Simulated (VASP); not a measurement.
Level of theory: PBEsol GGA, VASP's PBE PAW potentials (set 64) (plane waves; VASP).

VASP input:

INCAR:
```
ALGO = Normal
EDIFF = 1E-7
ENCUT = 520
GGA = PS
ICHARG = 11
ISMEAR = 0
LASPH = .TRUE.
LCHARG = .FALSE.
LMAXMIX = 6
LORBIT = 11
LREAL = .FALSE.
LWAVE = .FALSE.
NELM = 100
PREC = Accurate
SIGMA = 0.05
SYSTEM = Os
```

File POSCAR:
```
Os
8.6127840
  0.1585448169  -0.2746076371   0.0000000000
  0.1585448169   0.2746076371   0.0000000000
  0.0000000000   0.0000000000   0.4999999789
Os
2
Cartesian
  0.1585448169   0.0915360621   0.1249999947
  0.1585448169  -0.0915360621   0.3749999842
```

KPOINTS:
```
k-points along high-symmetry lines
10
Line-mode
Reciprocal
  0.000000   0.000000   0.000000 ! GAMMA
  0.000000   0.500000   0.000000 ! M

  0.000000   0.500000   0.000000 ! M
 -0.333333   0.666667   0.000000 ! K

 -0.333333   0.666667   0.000000 ! K
  0.000000   0.000000   0.000000 ! GAMMA

  0.000000   0.000000   0.000000 ! GAMMA
  0.000000   0.000000   0.500000 ! A

  0.000000   0.000000   0.500000 ! A
  0.000000   0.500000   0.500000 ! L

  0.000000   0.500000   0.500000 ! L
 -0.333333   0.666667   0.500000 ! H

 -0.333333   0.666667   0.500000 ! H
  0.000000   0.000000   0.500000 ! A

  0.000000   0.500000   0.500000 ! L
  0.000000   0.500000   0.000000 ! M

 -0.333333   0.666667   0.500000 ! H
 -0.333333   0.666667   0.000000 ! K
```

POTCAR, in this order: Os (PBE.64 set). Program: vasp_std. Read from the step before: CHGCAR.

The resulting files:

### OSZICAR
```
       N       E                     dE             d eps       ncg     rms          rms(c)
DAV:   1     0.108835375690E+03    0.10884E+03   -0.77491E+03  2160   0.128E+03
DAV:   2    -0.161738695005E+02   -0.12501E+03   -0.11217E+03  2272   0.401E+02
DAV:   3    -0.244213310856E+02   -0.82475E+01   -0.74633E+01  2720   0.814E+01
DAV:   4    -0.246476856010E+02   -0.22635E+00   -0.22537E+00  2300   0.139E+01
DAV:   5    -0.246501756243E+02   -0.24900E-02   -0.24897E-02  2524   0.122E+00
DAV:   6    -0.246502431601E+02   -0.67536E-04   -0.67536E-04  2496   0.161E-01
DAV:   7    -0.246502451203E+02   -0.19602E-05   -0.19592E-05  2568   0.221E-02
DAV:   8    -0.246502452151E+02   -0.94828E-07   -0.95549E-07  2160   0.403E-03
   1 F= -.24650245E+02 E0= -.24649869E+02  d E =-.752009E-03
```

### OUTCAR
```
 val. band max:        9.4147363463   @ k =  -0.0000   0.0000   0.0000

 cond. band min:       9.4841038016   @ k =   0.0000   0.2778   0.0000



 k-point     1 :       0.0000    0.0000    0.0000
  band No.  band energies     occupation
      1      -1.6523      2.00000
      2       1.5136      2.00000
      3       6.2919      2.00000
      4       6.2919      2.00000
      5       6.5761      2.00000
      6       7.1508      2.00000
      7       7.1508      2.00000
      8       7.7951      2.00000
      9       7.7952      2.00000
     10       9.4147      1.79847
     11      11.0979      0.00000
     12      11.0980      0.00000

 k-point     2 :       0.0000    0.0556    0.0000
  band No.  band energies     occupation
      1      -1.5260      2.00000
      2       1.6263      2.00000
      3       6.0062      2.00000
      4       6.4032      2.00000
      5       6.8267      2.00000
      6       7.0741      2.00000
      7       7.2548      2.00000
      8       7.6436      2.00000
      9       7.7035      2.00000
     10       8.8063      2.00000
     11      11.1627      0.00000
     12      11.8914      0.00000

 k-point     3 :       0.0000    0.1111    0.0000
  band No.  band energies     occupation
      1      -1.1577      2.00000
      2       1.9420      2.00000
      3       5.5780      2.00000
      4       6.7330      2.00000
      5       6.8391      2.00000
      6       7.0362      2.00000
      7       7.2255      2.00000
      8       7.4607      2.00000
      9       7.5618      2.00000
     10       8.1580      2.00000
     11      11.3273      0.00000
     12      13.2550      0.00000

 k-point     4 :       0.0000    0.1667    0.0000
  band No.  band energies     occupation
      1      -0.5808      2.00000
      2       2.3772      2.00000
      3       5.1705      2.00000
      4       6.1015      2.00000
      5       6.5683      2.00000
      6       7.1335      2.00000
      7       7.2679      2.00000
...
```

The density is held fixed in this step, so its total energy and stress have no physical meaning. The occupations come from a Fermi level set on the k-points of the path alone, and the printed band edges are no gap: Os is a metal. Unless said otherwise, spin-orbit coupling is left out, though it shifts the bands of the heavy elements here.

The compound is Os in the hcp structure. It was relaxed first.
